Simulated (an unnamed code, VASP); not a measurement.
# Cross-check of Ta2H2NO2 (Ta2N(OH)2 MXene monolayer) between VASP and the unnamed code, part 2 of 2

Aim: how closely do two programs agree when they are given the same cell, functional and k mesh? The cell is taken from a series of runs on this material, whose earlier steps may have relaxed, scaled, displaced or heated it; both programs get it as it stands.

VASP 6.6.1 and the unnamed code.

So far: Starting point; VASP: single point, PBE with D3(BJ).

**3. The unnamed code: single point, PBE with D3(BJ)**

Level of this step: the unnamed code beside VASP: Kohn-Sham DFT, plane waves, PBE with D3(BJ) (unnamed code).

The unnamed code runs on its PAW soft_1 files.

The same cell, functional, mesh and smearing now go to the unnamed code, which takes its cutoff from its data sets.

Input file input.yaml:

```yaml
crystal:
  lattice:
    - [3.2419702079, 0.0, 0.0]
    - [-1.620985104, 2.8076285584, 0.0]
    - [0.0, 0.0, 24.6379577979]
  atoms:
    - { symbol: H, position: [0.3333333333, 0.6666666667, 0.3652900161] }
    - { symbol: O, position: [0.3333333333, 0.6666666667, 0.4051963646] }
    - { symbol: Ta, position: [0.6666666667, 0.3333333333, 0.457681758] }
    - { symbol: "N", position: [0.0, 0.0, 0.5] }
    - { symbol: Ta, position: [0.3333333333, 0.6666666667, 0.542318242] }
    - { symbol: O, position: [0.6666666667, 0.3333333333, 0.5948036354] }
    - { symbol: H, position: [0.6666666667, 0.3333333333, 0.6347099839] }
kpoints:
  mp_grid: { grid: [18, 18, 1] }
  band_path:
    path: [[0, 0, 0], [0.5, 0, 0], [0.33333333, 0.33333333, 0], [0, 0, 0]]
    npoints: 16
hamiltonian:
  xc: pbe
  dispersion: d3bj
  pseudopotentials: { kind: paw, paw: { folder: soft_1 } }
scf:
  occupations: { method: fermi_dirac, width: 0.02585 }
  convergence: { dr2_threshold: 1.0e-10 }
efield:
  axis: 3
  dipole_correction: true
  ramp_position: 0.97
  ramp_width: 0.06
  amplitude: 0
output:
  dos: { projected: true, e_range: [-6, 5] }
  write_potential: true
  write_density: true
  volumetric_format: npy
  elf: true
```

The run is started by

```sh
dft run input.yaml --threads 2 --pin off --max-ram 3072MiB --backend cpu --events-out ev --progress --plain --runs-dir out
```

Numbers of over 12 decimals in the logs are rounded to 6 here.

The log of the run:

```text
Engine: dft, aarch64-unknown-linux-gnu
Pseudopotentials: kind: paw
Pseudopotential: H, paw, valence charge 1, recommended cutoff 420 eV (normal), soft_1/H.paw
Pseudopotential: O, paw, valence charge 6, recommended cutoff 420 eV (normal), soft_1/O.paw
Pseudopotential: Ta, paw, valence charge 13, recommended cutoff 420 eV (normal), soft_1/Ta.paw
Pseudopotential: N, paw, valence charge 5, recommended cutoff 420 eV (normal), soft_1/N.paw
Functional definition: PBE
  parameter kappa = 0.804
  parameter beta = 0.066725
  exchange = pbe_x(kappa = kappa, mu = beta*pi^2/3)
  correlation = pbe_c(beta = beta)
Crystal: 7 atoms, lattice volume = 224.261 Å³
Basis set: ecut = 420 eV, 4463 PW (Γ)
Bands: 30, of which v1, the nominal top of the filled ones, is band 23 counted from 1 (22 counted from 0)
Symmetry: 6 space group operations
k-points: 37 of 324 (time reversal used)
Non-local potential: H, projectors of the file, l = 0: 2, l = 1: 1
Non-local potential: O, projectors of the file, l = 0: 2, l = 1: 2, l = 2: 1
Non-local potential: Ta, projectors of the file, l = 0: 3, l = 1: 2, l = 2: 2, l = 3: 1
Non-local potential: N, projectors of the file, l = 0: 2, l = 1: 2, l = 2: 1
PAW form: soft (Blöchl's): semilocal exchange-correlation on the pseudo side does not see the compensation charge
PAW one-centre angular grid: H, 110 points (default); XC on 64 Gauss nodes
PAW one-centre angular grid: O, 110 points (default); XC on 64 Gauss nodes
PAW one-centre angular grid: Ta, 590 points (default); XC on 64 Gauss nodes
PAW one-centre angular grid: N, 110 points (default); XC on 64 Gauss nodes
Initial density: superposition of atomic densities (neutral atoms: chi_scale 0, normalization atom)
Initial wavefunctions: pseudopotential atomic-orbital guess
Functional: x = pbe(κ = 0.804, μ = 0.219515), c = pbe(β = 0.066725)
SCF iter   1: F=—  HF=-21425.864865 eV  |F-HF|=—  |Δ(HF+E_count)|=         —  Δρ=8.22e-2  dr2=2.26e1  ethr=3.10e-3  p=0.000 e·Å  D=5.10e-14 V/Å  ΔV_dip=-0.00 eV  dr2_dipole=5.78e-8  V_vac-E_F(+/−)=5.77/5.77 eV  ⟨swp⟩=9.5  Hψ=5848  notcnv=0
efield: sawtooth ramp at fractional position 0.9700 (set: `efield.ramp_position`, or a place that a band, a saddle search or an elastic batch's reference lends), width 0.0600; the density the first Hamiltonian is built on has a dipole p = 0.000 e·Å; the dipole correction subtracts the counter field D = 5.10e-14 V/Å, which shifts the + side's vacuum level by -0.00 eV against the − side's; the planar-averaged density in the ramp window peaks in size at 7.7e-7 e/Å³
preconditioner: auto → LDOS  [metal: Δε(μ)=0.033 eV  Ē_g=11.207 eV  σ=0.026 eV  W_gap=0.30  n_scr=16 (ndim 8)  ℏωp=12.4 eV  f_vac=0.649  D(μ)=1.12/eV (n_scr^D=6)  β→1.0]
SCF iter   2: F=—  HF=-21445.612171 eV  |F-HF|=—  |Δ(HF+E_count)|=    1.97e1  Δρ=1.39e-1  dr2=6.24e2  ethr=3.10e-3  p=-0.000 e·Å  D=-3.04e-4 V/Å  ΔV_dip=0.01 eV  dr2_dipole=7.67e-4  V_vac-E_F(+/−)=-2.42/-2.43 eV  ⟨swp⟩=12.0  Hψ=7224  notcnv=0  defer=78  recentre
SCF iter   3: F=—  HF=-21422.000454 eV  |F-HF|=—  |Δ(HF+E_count)|=    2.36e1  Δρ=3.93e-2  dr2=7.53e0  ethr=3.10e-3  p=-0.000 e·Å  D=-1.46e-5 V/Å  ΔV_dip=0.00 eV  dr2_dipole=2.43e-7  V_vac-E_F(+/−)=5.25/5.25 eV  ⟨swp⟩=8.6  Hψ=6710  notcnv=0  defer=52
SCF iter   4: F=—  HF=-21420.777214 eV  |F-HF|=—  |Δ(HF+E_count)|=    1.22e0  Δρ=1.14e-2  dr2=2.00e0  ethr=3.10e-3  p=0.001 e·Å  D=8.42e-4 V/Å  ΔV_dip=-0.02 eV  dr2_dipole=1.87e-6  V_vac-E_F(+/−)=8.96/9.01 eV  ⟨swp⟩=5.0  Hψ=2792  notcnv=0  defer=48
SCF iter   5: F=—  HF=-21420.659300 eV  |F-HF|=—  |Δ(HF+E_count)|=   1.18e-1  Δρ=4.50e-3  dr2=1.14e0  ethr=3.10e-3  p=0.001 e·Å  D=9.37e-4 V/Å  ΔV_dip=-0.02 eV  dr2_dipole=8.66e-6  V_vac-E_F(+/−)=9.35/9.41 eV  ⟨swp⟩=3.2  Hψ=1615  notcnv=0  defer=49
SCF iter   6: F=—  HF=-21420.448161 eV  |F-HF|=—  |Δ(HF+E_count)|=   2.11e-1  Δρ=2.13e-3  dr2=5.75e-1  ethr=2.53e-3  p=0.001 e·Å  D=5.83e-4 V/Å  ΔV_dip=-0.01 eV  dr2_dipole=1.10e-6  V_vac-E_F(+/−)=7.76/7.81 eV  ⟨swp⟩=2.7  Hψ=1302  notcnv=0  defer=48
SCF iter   7: F=—  HF=-21420.232827 eV  |F-HF|=—  |Δ(HF+E_count)|=   2.15e-1  Δρ=1.07e-3  dr2=3.63e-2  ethr=1.28e-3  p=-0.000 e·Å  D=-4.40e-5 V/Å  ΔV_dip=0.00 eV  dr2_dipole=5.32e-6  V_vac-E_F(+/−)=4.25/4.26 eV  ⟨swp⟩=4.2  Hψ=1603  notcnv=0  defer=49
SCF iter   8: F=—  HF=-21420.222453 eV  |F-HF|=—  |Δ(HF+E_count)|=   1.04e-2  Δρ=2.26e-3  dr2=1.09e-2  ethr=8.07e-5  p=-0.000 e·Å  D=-3.16e-4 V/Å  ΔV_dip=0.01 eV  dr2_dipole=1.88e-5  V_vac-E_F(+/−)=2.39/2.38 eV  ⟨swp⟩=5.0  Hψ=2272  notcnv=0  defer=52
SCF iter   9: F=—  HF=-21420.226319 eV  |F-HF|=—  |Δ(HF+E_count)|=   3.87e-3  Δρ=9.38e-4  dr2=4.01e-2  ethr=2.42e-5  p=-0.000 e·Å  D=-2.14e-4 V/Å  ΔV_dip=0.01 eV  dr2_dipole=2.06e-6  V_vac-E_F(+/−)=2.20/2.19 eV  ⟨swp⟩=4.4  Hψ=1832  notcnv=0  defer=53  recentre
SCF iter  10: F=—  HF=-21420.222162 eV  |F-HF|=—  |Δ(HF+E_count)|=   4.16e-3  Δρ=3.37e-4  dr2=3.97e-3  ethr=2.42e-5  p=0.000 e·Å  D=1.52e-5 V/Å  ΔV_dip=-0.00 eV  dr2_dipole=2.37e-6  V_vac-E_F(+/−)=2.97/2.97 eV  ⟨swp⟩=4.4  Hψ=2013  notcnv=0  defer=55
SCF iter  11: F=—  HF=-21420.221750 eV  |F-HF|=—  |Δ(HF+E_count)|=   4.12e-4  Δρ=2.40e-4  dr2=1.37e-3  ethr=8.82e-6  p=-0.000 e·Å  D=-1.29e-5 V/Å  ΔV_dip=0.00 eV  dr2_dipole=3.55e-7  V_vac-E_F(+/−)=2.79/2.79 eV  ⟨swp⟩=2.6  Hψ=1280  notcnv=0  defer=50
SCF iter  12: F=—  HF=-21420.221713 eV  |F-HF|=—  |Δ(HF+E_count)|=   3.66e-5  Δρ=1.02e-4  dr2=1.12e-4  ethr=3.05e-6  p=0.000 e·Å  D=7.54e-6 V/Å  ΔV_dip=-0.00 eV  dr2_dipole=3.91e-10  V_vac-E_F(+/−)=2.80/2.80 eV  ⟨swp⟩=1.2  Hψ=1094  notcnv=0  defer=50
SCF iter  13: F=—  HF=-21420.221718 eV  |F-HF|=—  |Δ(HF+E_count)|=   4.88e-6  Δρ=1.96e-5  dr2=3.74e-6  ethr=2.49e-7  p=0.000 e·Å  D=8.06e-6 V/Å  ΔV_dip=-0.00 eV  dr2_dipole=4.36e-9  V_vac-E_F(+/−)=2.79/2.79 eV  ⟨swp⟩=2.5  Hψ=1499  notcnv=0  defer=50
SCF iter  14: F=—  HF=-21420.221611 eV  |F-HF|=—  |Δ(HF+E_count)|=   1.07e-4  Δρ=8.86e-6  dr2=2.67e-6  ethr=8.31e-9  p=0.000 e·Å  D=5.30e-6 V/Å  ΔV_dip=-0.00 eV  dr2_dipole=8.41e-10  V_vac-E_F(+/−)=2.79/2.79 eV  ⟨swp⟩=2.3  Hψ=1635  notcnv=0  defer=50
SCF iter  15: F=—  HF=-21420.221612 eV  |F-HF|=—  |Δ(HF+E_count)|=   4.35e-7  Δρ=4.16e-6  dr2=1.87e-7  ethr=5.92e-9  p=0.000 e·Å  D=1.86e-6 V/Å  ΔV_dip=-0.00 eV  dr2_dipole=1.04e-12  V_vac-E_F(+/−)=2.79/2.79 eV  ⟨swp⟩=1.5  Hψ=1102  notcnv=0  defer=50
SCF iter  16: F=—  HF=-21420.221612 eV  |F-HF|=—  |Δ(HF+E_count)|=   3.15e-8  Δρ=1.28e-6  dr2=9.90e-9  ethr=4.15e-10  p=0.000 e·Å  D=1.13e-6 V/Å  ΔV_dip=-0.00 eV  dr2_dipole=6.77e-13  V_vac-E_F(+/−)=2.79/2.79 eV  ⟨swp⟩=2.3  Hψ=1495  notcnv=0  defer=50
SCF iter  17: F=—  HF=-21420.221612 eV  |F-HF|=—  |Δ(HF+E_count)|=   3.29e-9  Δρ=1.81e-7  dr2=2.10e-10  ethr=2.20e-11  p=0.000 e·Å  D=5.63e-7 V/Å  ΔV_dip=-0.00 eV  dr2_dipole=1.76e-13  V_vac-E_F(+/−)=2.78/2.78 eV  ⟨swp⟩=2.5  Hψ=1716  notcnv=0  defer=50
SCF iter  18: F=-21420.221612 eV  HF=-21420.221612 eV  |F-HF|=1.46e-11  |Δ(HF+E_count)|=  1.96e-10  Δρ=5.31e-8  dr2=1.13e-11  ethr=1.00e-12  p=0.000 e·Å  D=3.08e-7 V/Å  ΔV_dip=-0.00 eV  dr2_dipole=2.33e-13  V_vac-E_F(+/−)=2.78/2.78 eV  ⟨swp⟩=16.4  Hψ=5177  notcnv=0
SCF 1 converged in 18 iterations: F = -21420.221612 eV  dr2 = 1.13e-11
  greatest PAW one-centre occupation: 0.999 electrons in one spin orbital (limit 2), on the Ta atom at site 4 (counted from 0), in its partial waves of l = 0
NSCF: frozen V_eff on 49 k-points
efield: sawtooth ramp at fractional position 0.9700 (kept from the solve that this one continues, or follows in the run), width 0.0600; the density the first Hamiltonian is built on has a dipole p = 0.000 e·Å; the dipole correction subtracts the counter field D = 3.08e-7 V/Å, which shifts the + side's vacuum level by -0.00 eV against the − side's; the planar-averaged density in the ramp window peaks in size at 5.8e-7 e/Å³
WARN: The output density's exchange-correlation potential varies sharply where the density is thin. Do not read a vacuum level from v_tot or v_xc, or from such a field of the output density. On a cell that repeats whose density bears no net charge and no dipole along the vacuum's axis use v_es (v_loc + v_h of the components); under efield.dipole_correction with no amplitude use v_es + v_field, which holds any externa [...]
SCF converged after 18 iterations
Free energy (F): -21420.221612 eV
Harris-Foulkes:  -21420.221612 eV  (|F-HF|=1.46e-11)
Internal energy: -21420.213832 eV  (E = F + TS)
E sigma→0 (E₀):  -21420.217722 eV
Entropy (-TS):   -0.007780 eV (-1.111 meV/atom)
Fermi energy:    2.648801 eV
Dipole field:    D = -0.000000 V/Å  (p = -0.000000 e·Å, saw-weighted, corrected)
Work function:   Φ+ = 2.7849 eV   Φ− = 2.7849 eV
Levels:          The Fermi level and band energies are counted from a zero that moves with the ramp; work functions are not
--- Per-component energies (eV) ---
  E_band       = -869.634924
  E_kinetic    = 1286.929809
  E_local      = -50682.737174  (includes V_loc(G=0)·N_el)
  E_nonlocal   = 119.700687
  E_hartree    = 24735.233776
  E_xc         = -862.909363
  E_vxc        = -748.454975  (∫ρ·V_xc dr)
  E_paw        = -17065.103864  (= ΣΔE_a)
  E_vpaw       = -315.540948  (= ΣTr[D̂ρ^β])
  E_aug_tail   = 0.000729  (compensation charges beyond the density's cutoff)
  E_efield     = 0.000000  (sawtooth field / dipole correction)
  E_vefield    = 0.000000  (∫n·V_field dr)
  E_ewald      = 21049.936424
  E_disp       = -1.264856  (pairwise vdW)
  E_smearing   = -0.007780  (= −TS)
  E_closure    = -0.000000  (closes the sum)
  Σ components = -21420.221612   (vs F -21420.221612, Δ=0.00e0)
--- Band table (eV; the first three rows and the last of 37) ---
  k-point 0: bands = [... 19 lower, -2.8181, 0.3764, 0.3764, 1.7772, 2.2616, 2.3747, 2.7534, 4.3837, ... 3 higher]
  k-point 1: bands = [... 19 lower, -2.8702, 0.2871, 0.4574, 1.8683, 2.3627, 2.3780, 2.8191, 4.2899, ... 3 higher]
  k-point 2: bands = [... 19 lower, -3.0023, 0.0609, 0.6838, 2.0309, 2.4484, 2.5170, 3.0895, 4.1441, ... 3 higher]
  k-point 36: bands = [... 19 lower, -3.9381, 1.0591, 1.0591, 1.6111, 4.5452, 4.5452, 5.1416, 6.1958, ... 3 higher]
```

The job ended after 36 s (2 threads of Arm Neoverse V1, shared host; peak memory 0.59 GiB).

Reading the cycles: dr2 is the Hartree energy of the density residual (eV), the measure of convergence; HF is the Harris–Foulkes estimate of the energy, which meets the free energy F at convergence.

**4. Differences**

Known differences besides the potentials themselves: the data sets hold 45 valence electrons in the unnamed code (on its PAW soft_1 files) and 41 in VASP; the cutoff is 420 eV in the unnamed code and 520 eV in VASP. Total energies have different zeros and are not compared.

The two programs side by side:

```
                                   quantity  unnamed  VASP  difference
 work function, lower of the two faces (eV)    2.78  2.78        0.00
work function, higher of the two faces (eV)    2.78  2.78        0.00
```

Where the cell holds vacuum, a pressure given here is an average over it and none of the material.

**5. What came out**

- difference in work function, lower of the two faces (single point, PBE with D3(BJ)): 5.1e-4 eV

**Reading.** The difference in work function, lower of the two faces is 5.1e-4 eV (single point, PBE with D3(BJ)). The data sets hold unlike numbers of valence electrons (45 in the unnamed code and 41 in VASP), so part of the differences may come from the potentials. How closely two codes agree says nothing of how well the functional describes the real material.

[Lines on the potential files, build, host, timing and source positions are cut from VASP's logs without a mark.]

[Logs are printed without paths, hosts, clocks, repeated set-up lines and the standing remarks that a program may print on its own settings, such as how far it seeks lower states.]

[Hosts, paths, dates, database ids (printed as entryN), source tags and the programs' standing remarks are cut or masked in the printed files.]

[VASP runs that did not converge can be left out without a line of their own.]
